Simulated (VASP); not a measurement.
Output of a VASP run:

OSZICAR:
```
       N       E                     dE             d eps       ncg     rms          rms(c)
DAV:   1    -0.544930205856E+03   -0.54493E+03   -0.24903E-06   552   0.558E-03    0.596E-03
RMM:   2    -0.544930205295E+03    0.56097E-06   -0.34494E-06   477   0.347E-03    0.420E-03
RMM:   3    -0.544930205585E+03   -0.29091E-06   -0.66033E-07   437   0.190E-03    0.415E-03
RMM:   4    -0.544930205460E+03    0.12501E-06   -0.26360E-07   389   0.952E-04
   1 F= -.54493021E+03 E0= -.54491618E+03  d E =-.280511E-01  mag=     1.0000
```

OUTCAR:
```
------------------------ aborting loop because EDIFF is reached ----------------------------------------
  FORCE on cell =-STRESS in cart. coord.  units (eV):
  Direction    XX          YY          ZZ          XY          YZ          ZX
  --------------------------------------------------------------------------------------
  Total       25.3987128     25.7545879     25.9376902     14.7892714    -15.0462814     14.8851495
  in kB      111.4890051    113.0511376    113.8548751     64.9182958    -66.0464550     65.3391581
  external PRESSURE =     112.7983393 kB  Pullay stress =       0.0000000 kB
  volume of cell :      365.00
      direct lattice vectors                 reciprocal lattice vectors
     7.146555159  0.000000000  0.000000000     0.139927556  0.000000000  0.000000000
     0.000000000  7.146555159  0.000000000     0.000000000  0.139927556  0.000000000
     0.000000000  0.000000000  7.146555159     0.000000000  0.000000000  0.139927556
 POSITION                                       TOTAL-FORCE (eV/Angst)
 -----------------------------------------------------------------------------------
      3.56142      0.00301      0.00329         0.003927      0.004116      0.010446
      4.43320      0.92298      0.92343        -0.002335      0.004984     -0.000166
      5.33785      1.80761      0.02862        -0.000588     -0.002935      0.003150
      6.22215      2.71251      0.92360        -0.005704      0.004880     -0.001319
      5.33777      0.02834      1.80820        -0.004493     -0.004159     -0.000599
      6.22196      0.92330      2.71323         0.002269     -0.000192      0.004369
      7.13449      0.01080      0.01130         0.003878     -0.003999      0.000540
      0.86598      0.90468      0.90526         0.001726      0.003975      0.000187
      1.75698      1.78602      7.13822         0.014567     -0.001848      0.008655
      2.63287      2.67276      0.87004        -0.006131     -0.008673     -0.002557
      3.56918      3.57646      7.14522         0.003037     -0.005642     -0.001995
      4.47299      4.51348      0.86924         0.006611     -0.009586      0.005775
      5.35932      5.38817      7.13779        -0.007783     -0.006802      0.011246
      6.24090      6.27915      0.90502         0.000247      0.001800      0.000542
      1.75734      7.13809      1.78638         0.001997     -0.005008      0.002692
      2.63329      0.86983      2.67308        -0.010512      0.003035      0.001567
      3.44393      1.75401      1.75373         0.004414      0.009646      0.014362
      5.38916      3.70130      1.75448         0.005109      0.000703      0.005541
      6.27513      4.51233      2.67297         0.005592      0.003518     -0.004828
      3.56953      7.14501      3.57699        -0.002793     -0.011799     -0.012527
      4.47331      0.86868      4.51400         0.002896      0.014845     -0.006593
      5.38887      1.75519      3.70175         0.008351     -0.005525      0.001012
      6.27567      2.67226      4.51333        -0.000976     -0.008324      0.000620
      5.35919      7.13752      5.38845        -0.005005     -0.002076      0.001975
      6.24119      0.90424      6.27983        -0.006514      0.009101     -0.008201
      7.14184      3.58339      0.00320        -0.001637     -0.000664      0.016708
      0.87382      4.47703      0.87558        -0.008857     -0.005178      0.001009
      1.78592      5.35912      7.13046         0.013018     -0.011347      0.014179
      2.66795      6.27191      0.87529         0.006407     -0.000394      0.003028
      7.11683      1.80799      1.80854        -0.000997     -0.002804     -0.004138
      0.88064      2.68750      2.68762        -0.005075     -0.005454      0.001418
      1.75154      3.59087      1.75041         0.006320     -0.001417     -0.000839
      2.63884      4.50790      2.56157        -0.016041     -0.004390      0.011534
      3.55391      5.39445      1.74978         0.013607     -0.002781      0.004980
      4.45790      6.26510      2.68720        -0.002038      0.000596      0.006634
      7.14172      0.00318      3.58394        -0.001756      0.002997     -0.012625
      0.87411      0.87540      4.47752        -0.010454      0.001675     -0.005948
      1.75194      1.75048      3.59092         0.005889     -0.004826     -0.002735
      2.63863      2.56117      4.50920        -0.015683      0.012262     -0.003187
      4.58392      4.50875      4.50981        -0.009514     -0.007665     -0.006176
      5.39437      5.39329      3.59064         0.004978      0.000555     -0.004346
      6.26985      6.27113      4.47768         0.005964      0.010669     -0.003919
      1.78611      7.13044      5.35910         0.010409     -0.002718     -0.002726
      2.66796      0.87468      6.27233         0.006046      0.012846     -0.005376
      3.55435      1.74951      5.39487         0.004369      0.002574     -0.002228
      4.45806      2.68682      6.26586        -0.002375      0.003342     -0.006264
      5.39466      3.59014      5.39411         0.004259      0.003178     -0.000312
      6.27020      4.47720      6.27180        -0.002253     -0.005799      0.001726
      0.00710      5.38742      1.78658         0.001550      0.004381      0.000385
      0.88634      6.25894      2.68068        -0.011441      0.013220     -0.007681
      7.14623      3.57586      3.57663         0.013211      0.002112     -0.003728
      0.91080      4.45494      4.45535        -0.002776      0.006552      0.007208
      1.80572      5.33938      3.55017         0.004781      0.001266      0.012023
      2.68998      6.23463      4.45547        -0.009745     -0.001389      0.009172
      0.00751      1.78629      5.38802        -0.003166     -0.002767      0.005643
      0.88641      2.68009      6.25988        -0.014983     -0.008629     -0.005188
...
```
(Selected blocks of OUTCAR.)

### POSCAR
```
C62Ge
1
    7.1465551589     0.0000000000     0.0000000000
    0.0000000000     7.1465551589     0.0000000000
    0.0000000000     0.0000000000     7.1465551589
C Ge
62 1
Direct
  0.4983409493   0.0004208312   0.0004601632
  0.6203267246   0.1291497875   0.1292131332
  0.7469118207   0.2529345164   0.0040042502
  0.8706506622   0.3795550280   0.1292367929
  0.7469012291   0.0039658228   0.2530169957
  0.8706234392   0.1291944540   0.3796563096
  0.9983113688   0.0015105942   0.0015810222
  0.1211742284   0.1265892008   0.1266709203
  0.2458493643   0.2499133563   0.9988341621
  0.3684113643   0.3739929063   0.1217421097
  0.4994266048   0.5004455571   0.9998136807
  0.6258940333   0.6315601735   0.1216302152
  0.7499165196   0.7539531733   0.9987730741
  0.8732739225   0.8786259161   0.1266365479
  0.2459003832   0.9988158569   0.2499635905
  0.3684704305   0.1217128747   0.3740370894
  0.4819006874   0.2454348536   0.2453948109
  0.7540918794   0.5179133662   0.2455006417
  0.8780642282   0.6313986181   0.3740222832
  0.4994756700   0.9997838628   0.5005198092
  0.6259399454   0.1215524974   0.6316333316
  0.7540511030   0.2456000905   0.5179767105
  0.8781397813   0.3739229194   0.6315396546
  0.7498985140   0.9987362465   0.7539931159
  0.8733148668   0.1265287845   0.8787206667
  0.9993401144   0.5014155960   0.0004478216
  0.1222719048   0.6264601435   0.1225184232
  0.2498995291   0.7498888537   0.9977477933
  0.3733194713   0.8776123533   0.1224768067
  0.9958406849   0.2529870473   0.2530645088
  0.1232251470   0.3760554098   0.3760725609
  0.2450882528   0.5024610174   0.2449300954
  0.3692459819   0.6307798834   0.3584336660
  0.4972898646   0.7548327370   0.2448419761
  0.6237834291   0.8766601191   0.3760134256
  0.9993239482   0.0004454938   0.5014924833
  0.1223118110   0.1224929679   0.6265287456
  0.2451452193   0.2449403321   0.5024690216
  0.3692171474   0.3583789356   0.6309610543
  0.6414167038   0.6308980430   0.6310471599
  0.7548216043   0.7546696219   0.5024296117
  0.8773248178   0.8775035486   0.6265509731
  0.2499262782   0.9977444667   0.7498856341
  0.3733208450   0.1223914408   0.8776713730
  0.4973520285   0.2448048714   0.7548904146
  0.6238060809   0.3759597606   0.8767671012
  0.7548617460   0.5023596199   0.7547850242
  0.8773741849   0.6264833493   0.8775976776
  0.0009929312   0.7538480292   0.2499921276
  0.1240232954   0.8757980460   0.3751008343
  0.9999550937   0.5003615651   0.5004692249
  0.1274455359   0.6233685037   0.6234262324
  0.2526694924   0.7471259337   0.4967672323
  0.3764027811   0.8723964932   0.6234433879
  0.0010503467   0.2499512101   0.7539323033
  0.1240328595   0.3750186443   0.8759303731
  0.2526620122   0.4967584928   0.7472404604
  0.3763970008   0.6234209809   0.8725075118
  0.5029717512   0.7471539622   0.7472493574
  0.6248669227   0.8758351682   0.8759414400
  0.0020538021   0.7498180495   0.7498599558
  0.1248195452   0.8749774186   0.8750230536
  0.5615971141   0.4382446022   0.4383320721
```

Reconstruct the remaining input files.

One answer among several that fit: the input of the run itself, PBE GGA, plane waves, VASP's PBE PAW potentials (set 64).

**INCAR**
```
! general
SYSTEM     = C62Ge
PREC       = Normal
ENCUT      = 400   ! plane-wave cut-off (eV)
LREAL      = Auto
LASPH      = .True.
ISYM       = 0
NELECT     = 253.0

! electronic loop
EDIFF      = 1E-6   ! SCF stop (eV)
NELM       = 100   ! most electronic steps
NELMIN     = 4
ALGO       = Fast
LMAXMIX    = 4

! smearing
ISMEAR     = 0
SIGMA      = 0.05

! functional
GGA        = PE

! spin
ISPIN      = 2
MAGMOM     = 63*0.0159
NUPDOWN    = 1

! output
LWAVE      = .True.
LCHARG     = .False.
LORBIT     = 11   ! lm-projected

! other
LHYPERFINE = .True.
```

### KPOINTS
```
Automatic mesh
0
Gamma
1 1 1
0 0 0
```

POTCAR, in this order: C Ge (PBE.64 set). Program: vasp_gam. Read from the step before: WAVECAR.

At this cut-off the stress carries a Pulay error, which pulls relaxed volumes low. The cell is charged, with a uniform compensating background.  The supercell is sampled at Γ alone, which is coarse: total energies, pressure and levels can be off, energies of defects by several tenths of an eV.

The cell is a supercell with a defect, built from C (diamond): Ge_C-vac_C, charge -1.
